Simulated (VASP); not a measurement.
Given:

```
CELL_PARAMETERS angstrom
      1.80000    -3.11769     0.00000
      1.80000     3.11769     0.00000
      0.00000     0.00000     5.69000
ATOMIC_POSITIONS crystal
  Tb 0.35865 0.70802 0.25000
  Tb 0.66667 0.33333 0.75000
```

All values below come from PBE GGA, VASP's PBE PAW potentials (set 64) (plane waves; VASP). Settings: 400 eV cut-off, 9×9×5 Γ-centred mesh, first-order Methfessel-Paxton smearing of 0.10 eV, potentials Tb_3.

The 4f electrons are frozen in the core of the lanthanide potential, so 4f levels, which can set the real gap, and their magnetism are missing.

Q: The ions are relaxed. What does this cell relax into?

A: 
```
CELL_PARAMETERS angstrom
      1.80000    -3.11769     0.00000
      1.80000     3.11769     0.00000
      0.00000     0.00000     5.69000
ATOMIC_POSITIONS crystal
  Tb 0.34630 0.68705 0.25000
  Tb 0.67901 0.35430 0.75000
```
Space group P6_3/mmc (194), at a tolerance of 0.03 Å.

Q: How much energy does the relaxation gain?

A: The energy (σ→0) changes by -6.8 meV/atom, in 5 ionic steps.

```
step  E(σ→0) (eV)  max force (eV/Å)  pressure (GPa)  volume (Å³)
----  -----------  ----------------  --------------  -----------
1         -9.1059             0.192            0.38        63.86
2         -9.1094             0.167            0.38        63.86
3         -9.1169             0.085            0.36        63.86
4         -9.1170             0.079            0.36        63.86
5         -9.1194             0.005            0.36        63.86
```

The compound is Tb in the hcp structure. In the starting cell atoms are displaced from their ideal sites. This run relaxes the ions in a fixed cell. Symmetry was kept, so distortions that lower it aren't found.
